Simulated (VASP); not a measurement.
# AgAu in VASP: further runs, part 2 of 2

VASP 6.6.1. Earlier steps stand in the parts before.

### 4 Single point, PBE

This run uses another cell than the first one, of 17.12 Å³/atom.

INCAR

```
ALGO = Normal
EDIFF = 1E-6
ENCUT = 500
GGA = PE
GGA_COMPAT = False
ISIF = 2
ISMEAR = -1
LASPH = True
LCHARG = True
LELF = True
LREAL = False
LVHAR = True
LWAVE = False
NBANDS = 18
NELM = 120
PREC = Accurate
SIGMA = 0.05
```

KPOINTS

```
k-points
0
Gamma
  9 9 6
```

POSCAR

```
AgAu
1.0
    2.8785627332      0.0000000000      0.0000000000
    0.0000000000      2.8785627332      0.0000000000
    0.0000000000      0.0000000000      4.1328979239
Ag Au
1 1
Direct
    0.0000000000      0.0000000000      0.0000000000
    0.5000000000      0.5000000000      0.5000000000
```

Potentials or basis: VASP PAW PBE potentials, release 64 (Ag, Au).

Launch:

```
$ cat potpaw_PBE.64/Ag/POTCAR potpaw_PBE.64/Au/POTCAR > POTCAR
$ mpirun -np 1 vasp_std > vasp.out
```

OUTCAR:

```text
EDIFF = 1E-6
   ENCUT = 500
   GGA = PE
   ISIF = 2
   ISMEAR = -1
   LASPH = True
   LREAL = False
   NELM = 120
   PREC = Accurate

 ion  position               nearest neighbor table
   1  0.000  0.000  0.000-   2 2.90   2 2.90   2 2.90   2 2.90   2 2.90   2 2.90   2 2.90   2 2.90

   2  0.500  0.500  0.500-   1 2.90   1 2.90   1 2.90   1 2.90   1 2.90   1 2.90   1 2.90   1 2.90

  LATTYP: Found a simple tetragonal cell.
 ALAT       =     2.8785627332
 C/A-ratio  =     1.4357505140

  Lattice vectors:

 A1 = (   2.8785627332,   0.0000000000,   0.0000000000)
 A2 = (   0.0000000000,   2.8785627332,   0.0000000000)
 A3 = (   0.0000000000,   0.0000000000,   4.1328979239)

Analysis of symmetry for initial positions (statically):
=====================================================================
 Subroutine PRICEL returns:
 Original cell was already a primitive cell.

 Routine SETGRP: Setting up the symmetry group for a
 simple tetragonal supercell.

 Subroutine GETGRP returns: Found 16 space group operations
 (whereof 16 operations were pure point group operations)
 out of a pool of 16 trial point group operations.

The static configuration has the point symmetry D_4h.

Analysis of symmetry for dynamics (positions and initial velocities):
=====================================================================
 Subroutine PRICEL returns:
 Original cell was already a primitive cell.

 Routine SETGRP: Setting up the symmetry group for a
 simple tetragonal supercell.

 Subroutine GETGRP returns: Found 16 space group operations
 (whereof 16 operations were pure point group operations)
 out of a pool of 16 trial point group operations.

The dynamic configuration has the point symmetry D_4h.

 Subroutine INISYM returns: Found 16 space group operations
[... 111 lines left out ...]
   EFERMI =   0.00;   METHOD = LEGACY
   ISMEAR =    -1;   SIGMA  =   0.05  broadening in eV -4-tet -1-fermi 0-gaus
   EFERMI_NEDOS =   21; number of points for ismear=-14 and -15
   IALGO  =     38    algorithm
   IMIX   =      4    mixing-type and parameters
     AMIX     =   0.40;   BMIX     =  1.00
     AMIX_MAG =   1.60;   BMIX_MAG =  1.00
  volume/ion in A,a.u.               =      17.12       115.55
  Fermi-wavevector in a.u.,A,eV,Ry     =   1.412582  2.669393 27.148905  1.995388
  Thomas-Fermi vector in A             =   2.534316
   LORBIT       =      0    0 simple, 1 ext, 2 COOP (PROOUT), +10 PAW based schemes
   GGA     = PE    functional components
   LHFCALC =     F    Hartree Fock is set to
   AEXX    =    0.0000 exact exchange contribution
   IVDW    =     0    specifies the selected vdW correction
   LEPSILON=     F    determine dielectric tensor
   LRPA    =     F    only Hartree local field effects (RPA)
 non-spin polarized calculation
  energy-cutoff  :      500.00
  volume of cell :       34.25
 maximum number of plane-waves:       884
 NGX is ok and might be reduce to    24
   NGX = 11   NGY = 11   NGZ = 15

 number of electron      21.9999999 magnetization

 Free energy of the ion-electron system (eV)
  ---------------------------------------------------
  ext. energy  EPLUGINS =         0.00000000
  ---------------------------------------------------
  free energy    TOTEN  =        -6.05451736 eV

  energy without entropy =       -6.04980233  energy(sigma->0) =       -6.05215985

 E-fermi :   8.8964     XC(G=0): -12.4363

 val. band max:        8.7576147189   @ k =   0.2222   0.1111   0.3333
 cond. band min:       8.9357499776   @ k =   0.4444   0.3333   0.1667
 fundamental gap:      0.1781352588
 Fermi energy:         8.8963737650

 k-point     1 :       0.0000    0.0000    0.0000
  band No.  band energies     occupation
      1       0.0125      2.00000
      2       2.2243      2.00000
      3       2.3938      2.00000
      4       4.0728      2.00000
      5       4.1903      2.00000
      6       4.1903      2.00000
[... 481 lines left out ...]
      5       4.1117      2.00000
      6       4.3665      2.00000
[... 10 lines left out ...]
     17      22.8576      0.00000
     18      24.2797      0.00000

 [... further k-points ...]

------------------------ aborting loop because EDIFF is reached ----------------------------------------

  FORCE on cell =-STRESS in cart. coord.  units (eV):
  Direction    XX          YY          ZZ          XY          YZ          ZX
  --------------------------------------------------------------------------------------
  -------------------------------------------------------------------------------------
  Total        1.0490586      1.0490586      1.2074274      0.0000000     -0.0000000     -0.0000000
  in kB       49.0799659     49.0799659     56.4892140      0.0000000     -0.0000000     -0.0000000
  external PRESSURE =      51.5497153 kB  Pullay stress =       0.0000000 kB

 VOLUME and BASIS-vectors are now :
 -----------------------------------------------------------------------------
  energy-cutoff  :      500.00
  volume of cell :       34.25
      direct lattice vectors                 reciprocal lattice vectors
     2.878562733  0.000000000  0.000000000     0.347395590  0.000000000  0.000000000
     0.000000000  2.878562733  0.000000000     0.000000000  0.347395590  0.000000000
     0.000000000  0.000000000  4.132897924     0.000000000  0.000000000  0.241960972

 POSITION                                       TOTAL-FORCE (eV/Angst)
 -----------------------------------------------------------------------------------
      0.00000      0.00000      0.00000         0.000000      0.000000      0.000000
      1.43928      1.43928      2.06645         0.000000      0.000000      0.000000
 -----------------------------------------------------------------------------------
    total drift:                                0.000000      0.000000     -0.000000

  FREE ENERGIE OF THE ION-ELECTRON SYSTEM (eV)
  ---------------------------------------------------
  free  energy   TOTEN  =        -6.0545173580 eV

  energy  without entropy=       -6.0498023345  energy(sigma->0) =       -6.05215985
```

OSZICAR:

```text
N       E                     dE             d eps       ncg     rms          rms(c)
DAV:   1     0.123021124843E+03    0.12302E+03   -0.11100E+04  2184   0.114E+03
DAV:   2    -0.444725650066E+01   -0.12747E+03   -0.12111E+03  2272   0.261E+02
DAV:   3    -0.657250716127E+01   -0.21253E+01   -0.21165E+01  2558   0.362E+01
DAV:   4    -0.658154927439E+01   -0.90421E-02   -0.90411E-02  2368   0.244E+00
DAV:   5    -0.658163983556E+01   -0.90561E-04   -0.90561E-04  2440   0.249E-01    0.975E+00
DAV:   6    -0.608570508915E+01    0.49593E+00   -0.10798E+00  2242   0.999E+00    0.627E+00
DAV:   7    -0.605939103839E+01    0.26314E-01   -0.46247E-02  2356   0.240E+00    0.316E+00
DAV:   8    -0.605468810246E+01    0.47029E-02   -0.60633E-03  2262   0.100E+00    0.222E-01
DAV:   9    -0.605450597270E+01    0.18213E-03   -0.66096E-04  2332   0.462E-01    0.713E-02
DAV:  10    -0.605451575495E+01   -0.97823E-05   -0.89980E-05  2340   0.815E-02    0.347E-02
DAV:  11    -0.605451744547E+01   -0.16905E-05   -0.11202E-05  2370   0.521E-02    0.823E-03
DAV:  12    -0.605451735801E+01    0.87461E-07   -0.10245E-06  1284   0.165E-02
   1 F= -.60545174E+01 E0= -.60521598E+01  d E =-.471502E-02
```

Wall time 23 s (1 thread of Intel Xeon (Emerald Rapids), shared host); peak memory 0.17 GiB.

What came out:

```
Free energy            : -6.0545 eV
Pressure               : 5.2 GPa
Band gap on the k mesh : zero (bands 11 and 12 overlap by 6.14 eV)
```

Caveat: the cell stands under pressure; spin-orbit coupling is left out, which moves the levels of the heavy elements.

### 5 Single point, PBE

This run uses another cell than the first one, of 16.77 Å³/atom.

INCAR

```
SYSTEM = AgAu
ALGO = Normal
EDIFF = 1E-6
ENCUT = 500
GGA = PE
GGA_COMPAT = .False.
ISIF = 2
ISMEAR = -1
LASPH = .True.
LCHARG = .True.
LELF = .True.
LREAL = .False.
LVHAR = .True.
LWAVE = .False.
NBANDS = 18
NELM = 120
PREC = Accurate
SIGMA = 0.05
```

KPOINTS

```
k-points
0
Gamma
  9 9 6
  0 0 0
```

POSCAR

```
AgAu
1.0
    2.8584322652      0.0000000000      0.0000000000
    0.0000000000      2.8584322652      0.0000000000
    0.0000000000      0.0000000000      4.1039955942
Ag Au
1 1
Direct
    0.0000000000      0.0000000000      0.0000000000
    0.5000000000      0.5000000000      0.5000000000
```

Launch:

```
$ cat potpaw_PBE.64/Ag/POTCAR potpaw_PBE.64/Au/POTCAR > POTCAR
$ mpirun -np 1 vasp_std > vasp.out
```

Wall time 40 s (1 thread of Intel Xeon 8481C, shared host); peak memory 0.17 GiB.

It converged, with:

```yaml
Free_energy: -6.0242 eV
Pressure: 8.4 GPa
Band_gap_on_the_k_mesh: zero (bands 11 and 12 overlap by 6.24 eV)
```

Stress tensor (GPa, compression positive):
```
8.13 0.00 0.00
0.00 8.13 0.00
0.00 0.00 8.85
```

Levels at points of the mesh, in eV from the Fermi level:
```tsv
k point	band 7	band 8	band 9	band 10	band 11	band 12	band 13	band 14	band 15	band 16
(0.00, 0.00, 0.00)	-3.62	-3.62	-2.38	-2.22	-2.22	1.09	6.29	10.57	10.57	15.24
(0.00, 0.00, 0.50)	-3.99	-3.99	-3.45	-3.45	-3.43	-2.60	14.51	14.51	14.92	15.35
```

Caveat: the cell stands under pressure; spin-orbit coupling is left out, which moves the levels of the heavy elements.

### 6 Overview

| cell | gap on the mesh (eV) | pressure (GPa) |
| --- | --- | --- |
| a = 2.898, b = 2.898, c = 4.161 Å, 2 atoms, atomic positions A | none | 2.3 |
| a = 2.918, b = 2.918, c = 4.190 Å, 2 atoms, atomic positions B | none | 0.3 |
| a = 2.879, b = 2.879, c = 4.133 Å, 2 atoms, atomic positions A | none | 5.2 |
| a = 2.858, b = 2.858, c = 4.104 Å, 2 atoms, atomic positions A | none | 8.4 |

Alike in all rows: task single point; level PBE; potentials or basis VASP PAW PBE potentials, release 64 (Ag, Au); no spin polarisation; k mesh 9 × 9 × 6; cutoff (eV) 500; smearing fermi-dirac 0.05 eV.

Caveats: spin-orbit coupling is left out, which moves the levels of the heavy elements; the cell stands under pressure (at least some runs).

Total energies depend on the potentials used, so only differences within one code and one set of settings carry meaning.

The gap in the log of VASP goes by the Fermi energy; the results here count the filled bands.